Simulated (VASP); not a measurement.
OSZICAR of a VASP run on C (diamond):

### OSZICAR
```
       N       E                     dE             d eps       ncg     rms          rms(c)
DAV:   1     0.280708447993E+01    0.28071E+01   -0.48480E+03  1208   0.973E+02
DAV:   2    -0.150775477626E+02   -0.17885E+02   -0.17141E+02  1864   0.109E+02
DAV:   3    -0.152066894234E+02   -0.12914E+00   -0.12914E+00  1208   0.121E+01
DAV:   4    -0.152069318349E+02   -0.24241E-03   -0.24241E-03  1632   0.575E-01
DAV:   5    -0.152069319398E+02   -0.10488E-06   -0.10488E-06  1192   0.774E-03    0.503E+00
DAV:   6    -0.147897432944E+02    0.41719E+00   -0.38625E-01  1344   0.531E+00    0.298E+00
DAV:   7    -0.146281226871E+02    0.16162E+00   -0.60372E-01  1560   0.644E+00    0.807E-01
DAV:   8    -0.146292344046E+02   -0.11117E-02   -0.53324E-03  1224   0.914E-01    0.966E-02
DAV:   9    -0.146290634137E+02    0.17099E-03   -0.58566E-04  1272   0.202E-01    0.327E-02
DAV:  10    -0.146290674797E+02   -0.40660E-05   -0.12959E-05  1352   0.525E-02    0.748E-03
DAV:  11    -0.146290675130E+02   -0.33302E-07   -0.89716E-07  1680   0.120E-02
   1 F= -.14629068E+02 E0= -.14629068E+02  d E =-.373661E-20
```

### Question
Which electronic solver shows in the log?

### Answer
It is blocked Davidson (ALGO = Normal, or the opening steps of other solvers). The INCAR had ALGO = Normal.

### Question
Can the final energy be trusted as converged?

### Answer
Self-consistency was reached. It stopped with EDIFF = 1E-7, NELM = 100 (vdW-DF2, plane waves, VASP's PBE PAW potentials (set 64)).

The compound is C in the diamond structure. This cell is one point of a volume scan, at 1.06 of the reference volume.
